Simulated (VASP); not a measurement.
A convergence study with VASP on TiSe$_{2}$ (1T layered): one setting is varied, all else stays as given below, so the limit is that of these other settings.

```
TiSe2
1.0
    1.77000    -3.06573     0.00000
    1.77000     3.06573     0.00000
    0.00000     0.00000     6.01000
Ti Se
1 2
Direct
  0.00000   0.00000   0.00000
  0.33333   0.66667   0.25500
  0.66667   0.33333   0.74500
```

Computed with PBE GGA, VASP's PBE PAW potentials (set 64) (plane waves; VASP 6.6.1). The tightest run used: 550 eV cut-off, 19×19×10 Γ-centred mesh, first-order Methfessel-Paxton smearing of 0.10 eV, potentials Ti_sv Se.

```json
[
 {"setting": "1×1×1 mesh", "E (eV/atom)": "-1.6618", "pressure (GPa)": "40.76", "irreducible k-points": "1"},
 {"setting": "2×2×1 mesh", "E (eV/atom)": "-5.6191", "pressure (GPa)": "3.25", "irreducible k-points": "2"},
 {"setting": "3×3×2 mesh", "E (eV/atom)": "-5.9440", "pressure (GPa)": "2.01", "irreducible k-points": "6"},
 {"setting": "4×4×2 mesh", "E (eV/atom)": "-6.0258", "pressure (GPa)": "1.25", "irreducible k-points": "8"},
 {"setting": "5×5×3 mesh", "E (eV/atom)": "-6.0471", "pressure (GPa)": "1.21", "irreducible k-points": "12"},
 {"setting": "6×6×3 mesh", "E (eV/atom)": "-6.0534", "pressure (GPa)": "1.41", "irreducible k-points": "17"},
 {"setting": "7×7×4 mesh", "E (eV/atom)": "-6.0580", "pressure (GPa)": "1.29", "irreducible k-points": "28"},
 {"setting": "9×9×5 mesh", "E (eV/atom)": "-6.0600", "pressure (GPa)": "1.30", "irreducible k-points": "50"},
 {"setting": "10×10×5 mesh", "E (eV/atom)": "-6.0601", "pressure (GPa)": "1.34", "irreducible k-points": "58"}
]
```

### Question
These are the cheaper rows. Estimate the results at 19×19×10 mesh, and how far the last row shown lies from them.

### Answer

```csv
quantity,tightest run,last row shown is off by
E (eV/atom),-6.0581,-0.0020
pressure (GPa),1.42,-0.08
```

Left out are rungs that failed or repeat a setting and relaxations that didn't move; long series are thinned to 24 rows.

The compound is TiSe2 in the 1T layered structure. The cell was not relaxed at this level.
